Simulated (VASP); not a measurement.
# Fe: structure and properties in VASP, part 2 of 6

Aim: relax Fe, then compute properties on the relaxed cell. A warning ahead: between some runs the electronic state changes, as is said there, so values from before and after such a change belong to different solutions. This is not the structure that Fe takes at ambient conditions. The start is a computed cell from the Materials Project.

VASP 6.6.1, plane waves and PAW; the level of theory is named at each step.

So far. Step 2 (Magnetic start: ferromagnetic): The run ends ferromagnetic with a largest moment of 2.64 μB, and the mesh shows no gap. Step 3 (Magnetic start: antiferromagnetic within the cell): The energy lies +4.3 meV an atom from the first pattern. The run ends antiferromagnetic with a largest moment of 1.89 μB, and the mesh shows no gap.

It derives from a form of Fe that is not the ambient one, so the starting crystal is not the ambient structure.

**4. Magnetic start: antiferromagnetic, q = (0, 0, 1/2)**

Level of this step: r2SCAN, spin-polarised from an antiferromagnetic start; plane waves and PAW (Fe) (VASP).

System of this step: Fe. The structure is hexagonal, space group P6_3/mmc (No. 194). The conventional cell has a = 2.434 Å, b = 2.434 Å, c = 3.842 Å, α = 90.00°, β = 90.00°, γ = 120.00°. Nearest to Fe lie 12 Fe at 2.38 to 2.43 Å.

Next, a pattern with opposite moments, which needs a doubled cell; q is given in the reciprocal vectors of the primitive cell.

The input, INCAR:

```
SYSTEM = Fe
PREC = Accurate
ENCUT = 400
EDIFF = 1E-06
NELM = 100
ISMEAR = 1
SIGMA = 0.2
LREAL = .FALSE.
ALGO = Normal
METAGGA = R2SCAN
LASPH = .TRUE.
NBANDS = 24
ISPIN = 2
MAGMOM = 3 -3 3 -3
LMAXMIX = 4
LORBIT = 11
LWAVE = .FALSE.
LCHARG = .FALSE.
KPAR = 4
ISIF = 2
```

The input, POSCAR:

```
Fe
1.0
    2.4341575853      0.0000000000      0.0000000000
   -1.2170787927      2.1080423057      0.0000000000
    0.0000000000      0.0000000000      7.6838689400
Fe
4
Direct
    0.3333333300      0.6666666700      0.1250000000
    0.3333333300      0.6666666700      0.6250000000
    0.6666666700      0.3333333300      0.3750000000
    0.6666666700      0.3333333300      0.8750000000
```

The input, KPOINTS:

```
Automatic mesh
0
Gamma
10 10 3
0 0 0
```

PAW data sets: Fe (PBE family, release 64).

On the command line:

```sh
$ mpirun -np 4 vasp_std
```

Log:

```text
[banner, memory and clock lines left out]
running    4 mpi-ranks, on    1 nodes
 distrk:  each k-point on    1 cores,    4 groups
 distr:  one band on    1 cores,    1 groups

 POSCAR found type information on POSCAR Fe
 POSCAR found :  1 types and       4 ions
 [... a notice as in an earlier step ...]

 LDA part: xc-table for (None), standard interpolation
 POSCAR, INCAR and KPOINTS ok, starting setup
 FFT: planning ... GRIDC
 FFT: planning ... GRID_SOFT
 FFT: planning ... GRID
 WAVECAR not read
 entering main loop
       N       E                     dE             d eps       ncg     rms          rms(c)
DAV:   1     0.189736513392E+03    0.18974E+03   -0.12111E+04  3464   0.156E+03
DAV:   2    -0.481200395892E+02   -0.23786E+03   -0.22288E+03  3552   0.345E+02
DAV:   3    -0.612435579471E+02   -0.13124E+02   -0.11821E+02  3752   0.116E+02
DAV:   4    -0.614827430353E+02   -0.23919E+00   -0.23569E+00  3552   0.165E+01
DAV:   5    -0.614857737322E+02   -0.30307E-02   -0.30300E-02  3816   0.166E+00    0.279E+01
DAV:   6    -0.547623353256E+02    0.67234E+01   -0.38042E+01  3712   0.939E+01    0.102E+01
DAV:   7    -0.552798745262E+02   -0.51754E+00   -0.29482E+00  3872   0.236E+01    0.751E+00
DAV:   8    -0.553387816766E+02   -0.58907E-01   -0.23723E-01  3584   0.440E+00    0.328E+00
DAV:   9    -0.553238902170E+02    0.14891E-01   -0.14578E-01  3824   0.327E+00    0.731E-01
DAV:  10    -0.553313844945E+02   -0.74943E-02   -0.14773E-02  3552   0.126E+00    0.268E-01
DAV:  11    -0.553324151283E+02   -0.10306E-02   -0.12274E-03  3728   0.379E-01    0.140E-01
DAV:  12    -0.553331394244E+02   -0.72430E-03   -0.94155E-04  3848   0.304E-01    0.616E-02
DAV:  13    -0.553331561379E+02   -0.16713E-04   -0.16196E-04  3744   0.134E-01    0.292E-02
DAV:  14    -0.553331601715E+02   -0.40336E-05   -0.31617E-05  5144   0.605E-02    0.105E-02
DAV:  15    -0.553331540664E+02    0.61051E-05   -0.88247E-06  3456   0.284E-02    0.400E-03
DAV:  16    -0.553331637320E+02   -0.96656E-05   -0.53034E-07  1968   0.742E-03    0.238E-03
DAV:  17    -0.553331666839E+02   -0.29519E-05   -0.12007E-07  1760   0.473E-03    0.751E-04
DAV:  18    -0.553331683542E+02   -0.16703E-05   -0.38049E-08  1776   0.170E-03    0.432E-04
DAV:  19    -0.553331684917E+02   -0.13754E-06   -0.57569E-09  1744   0.953E-04
   1 F= -.55333168E+02 E0= -.55336601E+02  d E =0.102983E-01  mag=     0.0000
```

It took 87 s on 4 MPI ranks of AMD EPYC 7R43, shared host; peak memory 0.52 GiB.

OUTCAR, selected parts (step 4):

```text
  LATTYP: Found a hexagonal cell.
 ALAT       =     2.4341575853
 C/A-ratio  =     3.1566850833

 Found     36 irreducible k-points:

   k-points           NKPTS =     36   k-points in BZ     NKDIM =     36   number of bands    NBANDS=     24

   dimension x,y,z NGX =    16 NGY =   16 NGZ =   50
   dimension x,y,z NGXF=    32 NGYF=   32 NGZF=  100

   ENCUT  =  400.0 eV  29.40 Ry    5.42 a.u.   3.97  3.97 12.53*2*pi/ulx,y,z

   NELECT =      32.0000    total number of electrons

 E-fermi :   7.5704

 spin component 1
 k-point     1 :       0.0000    0.0000    0.0000
  band No.  band energies     occupation
    ...
     15       6.2494      1.00000
     16       7.3141      1.03500
     17       7.3141      1.03500
     18       7.3778      1.02085
     19       7.3779      1.02084
     20       7.6199      0.29785
     21       9.1447     -0.00000
     22       9.1447     -0.00000
     23       9.8154     -0.00000
     24       9.8154     -0.00000

 k-point     2 :       0.1000   -0.0000    0.0000
  band No.  band energies     occupation
    ...
     14       6.0670      1.00000
     15       6.3026      1.00000
     16       6.8900      1.00001
     17       7.1695      1.00787
     18       7.4526      0.91513
     19       7.6002      0.37569
     20       8.1291     -0.00028
     21       9.0712     -0.00000
     22       9.1293     -0.00000
     23       9.8446     -0.00000
    ...

 k-point     3 :       0.2000   -0.0000    0.0000
  band No.  band energies     occupation
    ...
     13       5.9306      1.00000
     14       6.1675      1.00000
     15       6.1953      1.00000
     16       6.5999      1.00000
     17       7.0591      1.00089
     18       7.8475     -0.03230
     19       8.1686     -0.00010
     20       8.6378     -0.00000
     21       8.9968     -0.00000
     22       9.1996     -0.00000
    ...

 k-point     4 :       0.3000    0.0000    0.0000
  band No.  band energies     occupation
    ...
     12       5.8933      1.00000
     13       6.0676      1.00000
     14       6.2118      1.00000
     15       6.3990      1.00000
     16       6.4882      1.00000
     17       7.6748      0.11809
     18       8.0530     -0.00169
     19       8.9657     -0.00000
     20       9.1493     -0.00000
     21       9.3051     -0.00000
    ...

  Total        5.9229728      5.9229728     13.5491173     -0.0000000      0.0000000      0.0000000
  in kB      240.6813056    240.6813056    550.5713704     -0.0000000      0.0000000      0.0000000
  external PRESSURE =     343.9779939 kB  Pullay stress =       0.0000000 kB

  energy-cutoff  :      400.00
  volume of cell :       39.43
      direct lattice vectors                 reciprocal lattice vectors
     2.434157585  0.000000000  0.000000000     0.410819746  0.237186891  0.000000000
    -1.217078793  2.108042306  0.000000000     0.000000000  0.474373781  0.000000000
     0.000000000  0.000000000  7.683868940     0.000000000  0.000000000  0.130142772

 POSITION                                       TOTAL-FORCE (eV/Angst)
 -----------------------------------------------------------------------------------
     -0.00000      1.40536      0.96048         0.000000     -0.000000     -0.720698
     -0.00000      1.40536      4.80242         0.000000     -0.000000     -0.720698
      1.21708      0.70268      2.88145        -0.000000      0.000000      0.720698
      1.21708      0.70268      6.72339        -0.000000      0.000000      0.720698
 -----------------------------------------------------------------------------------
    total drift:                                0.000000     -0.000000      0.000000

  FREE ENERGIE OF THE ION-ELECTRON SYSTEM (eV)
  ---------------------------------------------------
  free  energy   TOTEN  =       -55.3331684917 eV

  energy  without entropy=      -55.3434668107  energy(sigma->0) =      -55.33660126

 total charge
# of ion       s       p       d       tot
------------------------------------------
    1        0.573   0.698   6.350   7.622
    2        0.573   0.698   6.350   7.622
    3        0.573   0.698   6.350   7.622
    4        0.573   0.698   6.350   7.622
--------------------------------------------------
tot          2.292   2.793  25.401  30.486

 magnetization (x)
# of ion       s       p       d       tot
------------------------------------------
    1        0.008  -0.024   2.064   2.049
    2       -0.008   0.024  -2.064  -2.049
    3        0.008  -0.024   2.064   2.049
    4       -0.008   0.024  -2.064  -2.049
--------------------------------------------------
tot          0.000  -0.000   0.000  -0.000

[... 2 parts as in an earlier step ...]

[... 6 further parts left out ...]
```

At this level the cell is under a pressure of 34.4 GPa, so at these settings it is away from equilibrium.

Numbers from this step:

```
SCF cycles              : 19
electrons               : 32
bands                   : 24
irreducible k-points    : 36
symmetry operations     : 12
free energy (TOTEN)     : -55.3332 eV
energy at zero smearing : -55.3366 eV
Fermi energy            : 7.570 eV
pressure                : 34.40 GPa
```

Spin moment in the PAW sphere by atom:

```tsv
atom	spin moment in the PAW sphere (μB)
Fe1	2.05
Fe2	-2.05
Fe3	2.05
Fe4	-2.05
```

Force by atom:

```tsv
atom	x (eV/Å)	y (eV/Å)	z (eV/Å)	size
Fe1	0.000	0.000	-0.721	0.721
Fe2	0.000	0.000	-0.721	0.721
Fe3	0.000	0.000	0.721	0.721
Fe4	0.000	0.000	0.721	0.721
```

The energy lies -28.5 meV an atom from the first pattern. The run ends antiferromagnetic with a largest moment of 2.05 μB, and the mesh shows no gap.

**5. Magnetic start: antiferromagnetic, q = (1/2, 1/2, 1/2)**

Next, a pattern with opposite moments, which needs a doubled cell; q is given in the reciprocal vectors of the primitive cell.

INCAR is that of step 4.

The input, POSCAR:

```
Fe
1.0
    4.8683151706      0.0000000000      0.0000000000
    1.2170787926      2.1080423057      0.0000000000
    2.4341575853      0.0000000000      3.8419344700
Fe
4
Direct
    0.7083333300      0.6666666700      0.2500000000
    0.2083333300      0.6666666700      0.2500000000
    0.7916666700      0.3333333300      0.7500000000
    0.2916666700      0.3333333300      0.7500000000
```

The input, KPOINTS:

```
Automatic mesh
0
Gamma
10 10 10
0 0 0
```

On the command line:

```sh
$ mpirun -np 4 vasp_std
```

Log:

```text
[... set-up lines as in an earlier step ...]
 entering main loop
       N       E                     dE             d eps       ncg     rms          rms(c)
DAV:   1     0.187156570130E+03    0.18716E+03   -0.12088E+04 27200   0.155E+03
DAV:   2    -0.505758097164E+02   -0.23773E+03   -0.22235E+03 27744   0.344E+02
DAV:   3    -0.635359882837E+02   -0.12960E+02   -0.11729E+02 29048   0.115E+02
DAV:   4    -0.637716077862E+02   -0.23562E+00   -0.23111E+00 27976   0.162E+01
DAV:   5    -0.637745776954E+02   -0.29699E-02   -0.29693E-02 30128   0.166E+00    0.282E+01
DAV:   6    -0.552736647181E+02    0.85009E+01   -0.42383E+01 27888   0.101E+02    0.110E+01
DAV:   7    -0.552733915501E+02    0.27317E-03   -0.26477E+00 30320   0.247E+01    0.653E+00
DAV:   8    -0.552639840999E+02    0.94075E-02   -0.98261E-02 27232   0.325E+00    0.240E+00
DAV:   9    -0.552297509871E+02    0.34233E-01   -0.26938E-02 33624   0.202E+00    0.665E-01
DAV:  10    -0.552297938819E+02   -0.42895E-04   -0.55337E-03 29664   0.767E-01    0.233E-01
DAV:  11    -0.552300535563E+02   -0.25967E-03   -0.88522E-04 29688   0.325E-01    0.140E-01
DAV:  12    -0.552300599893E+02   -0.64330E-05   -0.31976E-04 38696   0.240E-01    0.602E-02
DAV:  13    -0.552300816421E+02   -0.21653E-04   -0.11636E-04 40896   0.154E-01    0.302E-02
DAV:  14    -0.552300803327E+02    0.13094E-05   -0.26607E-05 38208   0.590E-02    0.165E-02
DAV:  15    -0.552300787243E+02    0.16084E-05   -0.46972E-06 26656   0.247E-02    0.647E-03
DAV:  16    -0.552300789326E+02   -0.20832E-06   -0.73236E-07 14112   0.842E-03
   1 F= -.55230079E+02 E0= -.55231852E+02  d E =0.531961E-02  mag=    -0.0000
```

It took 7.6 min on 4 MPI ranks; peak memory 1.2 GiB.

OUTCAR, selected parts (step 5):

```text
   k-points           NKPTS =    282   k-points in BZ     NKDIM =    282   number of bands    NBANDS=     24

   ENCUT  =  400.0 eV  29.40 Ry    5.42 a.u.   7.94  3.97  7.42*2*pi/ulx,y,z

   NELECT =      32.0000    total number of electrons

 E-fermi :   7.5519

 spin component 1
 k-point     1 :       0.0000    0.0000    0.0000
  band No.  band energies     occupation
    ...
     11       5.7098      1.00000
     12       5.7961      1.00000
     13       6.2387      1.00000
     14       6.4661      1.00000
     15       7.3783      1.00550
     16       7.6267      0.20685
     17       7.9051     -0.01577
     18       8.1711     -0.00005
     19       8.1947     -0.00003
     20       8.8734     -0.00000
    ...

 k-point     2 :       0.1000    0.0000    0.0000
  band No.  band energies     occupation
    ...
     12       5.7847      1.00000
     13       6.1327      1.00000
     14       6.4126      1.00000
     15       7.0111      1.00044
     16       7.1140      1.00414
     17       7.9466     -0.00870
     18       8.2005     -0.00002
     19       8.7501     -0.00000
     20       8.8538     -0.00000
     21       9.1254     -0.00000
    ...

  Total        7.0282991      4.5063235      9.7185608     -2.1840949      0.1084487     -0.1878817
  in kB      285.5964841    183.1154495    394.9158604    -88.7511794      4.4068374     -7.6346161
  external PRESSURE =     287.8759314 kB  Pullay stress =       0.0000000 kB

 POSITION                                       TOTAL-FORCE (eV/Angst)
 -----------------------------------------------------------------------------------
      4.86832      1.40536      0.96048         0.174129     -0.100534      0.367082
      2.43416      1.40536      0.96048         0.174129     -0.100534      0.367082
      6.08539      0.70268      2.88145        -0.174129      0.100534     -0.367082
      3.65124      0.70268      2.88145        -0.174129      0.100534     -0.367082
 -----------------------------------------------------------------------------------
    total drift:                                0.000000      0.000000      0.000000

  FREE ENERGIE OF THE ION-ELECTRON SYSTEM (eV)
  ---------------------------------------------------
  free  energy   TOTEN  =       -55.2300789326 eV

  energy  without entropy=      -55.2353985401  energy(sigma->0) =      -55.23185214

 magnetization (x)
# of ion       s       p       d       tot
------------------------------------------
    1        0.024   0.038   1.907   1.969
    2       -0.024  -0.038  -1.907  -1.969
    3        0.024   0.038   1.907   1.969
    4       -0.024  -0.038  -1.907  -1.969
--------------------------------------------------
tot          0.000   0.000   0.000   0.000

[... 15 further parts left out ...]
```

At this level the cell is under a pressure of 28.8 GPa, so at these settings it is away from equilibrium.

Numbers from this step:

```yaml
scf_cycles: 16
irreducible_k_points: 282
symmetry_operations: 4
free_energy_toten: -55.2301 eV
energy_at_zero_smearing: -55.2319 eV
fermi_energy: 7.552 eV
pressure: 28.79 GPa
```

Spin moment in the PAW sphere by atom:

```tsv
atom	spin moment in the PAW sphere (μB)
Fe1	1.97
Fe2	-1.97
Fe3	1.97
Fe4	-1.97
```

Force by atom:

```tsv
atom	x (eV/Å)	y (eV/Å)	z (eV/Å)	size
Fe1	0.174	-0.101	0.367	0.419
Fe2	0.174	-0.101	0.367	0.419
Fe3	-0.174	0.101	-0.367	0.419
Fe4	-0.174	0.101	-0.367	0.419
```

The energy lies -2.4 meV an atom from the first pattern. The run ends antiferromagnetic with a largest moment of 1.97 μB, and the mesh shows no gap.

**6. Magnetic start: antiferromagnetic, q = (1/2, 1/2, 0)**

Next, a pattern with opposite moments, which needs a doubled cell; q is given in the reciprocal vectors of the primitive cell.

INCAR is that of step 5.

The input, POSCAR:

```
Fe
1.0
    4.8683151706      0.0000000000      0.0000000000
    1.2170787926      2.1080423057      0.0000000000
    0.0000000000      0.0000000000      3.8419344700
Fe
4
Direct
    0.8333333300      0.6666666700      0.2500000000
    0.3333333300      0.6666666700      0.2500000000
    0.1666666700      0.3333333300      0.7500000000
    0.6666666700      0.3333333300      0.7500000000
```

The input, KPOINTS:

```
Automatic mesh
0
Gamma
10 10 6
0 0 0
```

On the command line:

```sh
$ mpirun -np 4 vasp_std
```

Log:

```text
[... set-up lines as in an earlier step ...]
 entering main loop
       N       E                     dE             d eps       ncg     rms          rms(c)
DAV:   1     0.187032648192E+03    0.18703E+03   -0.11869E+04 13864   0.152E+03
DAV:   2    -0.510502614831E+02   -0.23808E+03   -0.22241E+03 14336   0.343E+02
DAV:   3    -0.640239004081E+02   -0.12974E+02   -0.11763E+02 14752   0.115E+02
DAV:   4    -0.642695673034E+02   -0.24567E+00   -0.23977E+00 14400   0.161E+01
DAV:   5    -0.642726745617E+02   -0.31073E-02   -0.31059E-02 15312   0.166E+00    0.283E+01
DAV:   6    -0.556297058320E+02    0.86430E+01   -0.43560E+01 14304   0.102E+02    0.111E+01
DAV:   7    -0.556348634954E+02   -0.51577E-02   -0.26631E+00 15576   0.250E+01    0.621E+00
DAV:   8    -0.556224373547E+02    0.12426E-01   -0.85541E-02 14120   0.317E+00    0.204E+00
DAV:   9    -0.555885050662E+02    0.33932E-01   -0.20829E-02 17368   0.179E+00    0.591E-01
DAV:  10    -0.555867008680E+02    0.18042E-02   -0.37159E-03 16128   0.637E-01    0.228E-01
DAV:  11    -0.555868145833E+02   -0.11372E-03   -0.56559E-04 16184   0.263E-01    0.104E-01
DAV:  12    -0.555868602097E+02   -0.45626E-04   -0.22640E-04 20096   0.221E-01    0.401E-02
DAV:  13    -0.555868617830E+02   -0.15733E-05   -0.58620E-05 19680   0.100E-01    0.164E-02
DAV:  14    -0.555868557876E+02    0.59954E-05   -0.94989E-06 16496   0.352E-02    0.927E-03
DAV:  15    -0.555868534630E+02    0.23246E-05   -0.15855E-06  8264   0.159E-02    0.314E-03
DAV:  16    -0.555868529648E+02    0.49825E-06   -0.35563E-07  7104   0.544E-03
   1 F= -.55586853E+02 E0= -.55589199E+02  d E =0.703939E-02  mag=     0.0000
```

The job ended after 4 min (4 MPI ranks; peak memory 0.84 GiB; 16 min of CPU time).

Parts of OUTCAR (step 6):

```text
   k-points           NKPTS =    144   k-points in BZ     NKDIM =    144   number of bands    NBANDS=     24

   ENCUT  =  400.0 eV  29.40 Ry    5.42 a.u.   7.94  3.97  6.27*2*pi/ulx,y,z

   NELECT =      32.0000    total number of electrons

 E-fermi :   7.5059

 spin component 1
 k-point     1 :       0.0000    0.0000    0.0000
  band No.  band energies     occupation
    ...
     12       5.6088      1.00000
     13       5.8803      1.00000
     14       6.0878      1.00000
     15       6.2428      1.00000
     16       6.4670      1.00000
     17       7.6330      0.06473
     18       8.3262     -0.00000
     19       8.8005     -0.00000
     20       8.8712     -0.00000
     21       9.1168     -0.00000
    ...

 k-point     2 :       0.1000    0.0000    0.0000
  band No.  band energies     occupation
    ...
     13       5.8440      1.00000
     14       6.0340      1.00000
     15       6.2357      1.00000
     16       6.4238      1.00000
     17       7.1212      1.01016
     18       8.7526     -0.00000
     19       8.8678     -0.00000
     20       8.9885     -0.00000
     21       9.0566     -0.00000
     22       9.5014     -0.00000
    ...

  Total        6.3788990      3.8700909      7.3311544     -2.1726916      0.0000000      0.0000000
  in kB      259.2079690    157.2619958    297.9030773    -88.2878026      0.0000000      0.0000000
  external PRESSURE =     238.1243474 kB  Pullay stress =       0.0000000 kB

 POSITION                                       TOTAL-FORCE (eV/Angst)
 -----------------------------------------------------------------------------------
      4.86832      1.40536      0.96048         0.525204     -0.303226      0.000000
      2.43416      1.40536      0.96048         0.525204     -0.303226      0.000000
      1.21708      0.70268      2.88145        -0.525204      0.303226     -0.000000
      3.65124      0.70268      2.88145        -0.525204      0.303226     -0.000000
 -----------------------------------------------------------------------------------
    total drift:                               -0.000000     -0.000000      0.000000

  FREE ENERGIE OF THE ION-ELECTRON SYSTEM (eV)
  ---------------------------------------------------
  free  energy   TOTEN  =       -55.5868529648 eV

  energy  without entropy=      -55.5938923522  energy(sigma->0) =      -55.58919943

 magnetization (x)
# of ion       s       p       d       tot
------------------------------------------
    1        0.035   0.045   1.746   1.825
    2       -0.035  -0.045  -1.746  -1.825
    3        0.035   0.045   1.746   1.825
    4       -0.035  -0.045  -1.746  -1.825
--------------------------------------------------
tot          0.000   0.000   0.000   0.000

[... 2 parts as in an earlier step ...]

[... 13 further parts left out ...]
```

At this level the cell is under a pressure of 23.8 GPa, so at these settings it is away from equilibrium.

Numbers from this step:

```yaml
irreducible_k_points: 144
symmetry_operations: 8
free_energy_toten: -55.5869 eV
energy_at_zero_smearing: -55.5892 eV
fermi_energy: 7.506 eV
pressure: 23.81 GPa
```

Spin moment in the PAW sphere by atom:

```tsv
atom	spin moment in the PAW sphere (μB)
Fe1	1.82
Fe2	-1.82
Fe3	1.82
Fe4	-1.82
```

Force by atom:

```tsv
atom	x (eV/Å)	y (eV/Å)	z (eV/Å)	size
Fe1	0.525	-0.303	0.000	0.606
Fe2	0.525	-0.303	0.000	0.606
Fe3	-0.525	0.303	0.000	0.606
Fe4	-0.525	0.303	0.000	0.606
```

The energy lies -91.7 meV an atom from the first pattern. The run ends antiferromagnetic with a largest moment of 1.82 μB, and the mesh shows no gap.

(Part 2 of 6 ends here.)

[Lines on the potential files, build, host, timing and source positions are cut from VASP's logs without a mark.]

[Logs are printed without paths, hosts, clocks, repeated set-up lines and the standing remarks that a program may print on its own settings, such as how far it seeks lower states.]

[Hosts, paths, dates, database ids (printed as entryN), source tags and the programs' standing remarks are cut or masked in the printed files.]

[A measured line is paired with the nearest computed mode of its activity, which favours agreement.]

[In band tables of VASP the shares of atoms and orbitals are scaled to a sum of 1 inside the atoms' spheres.]
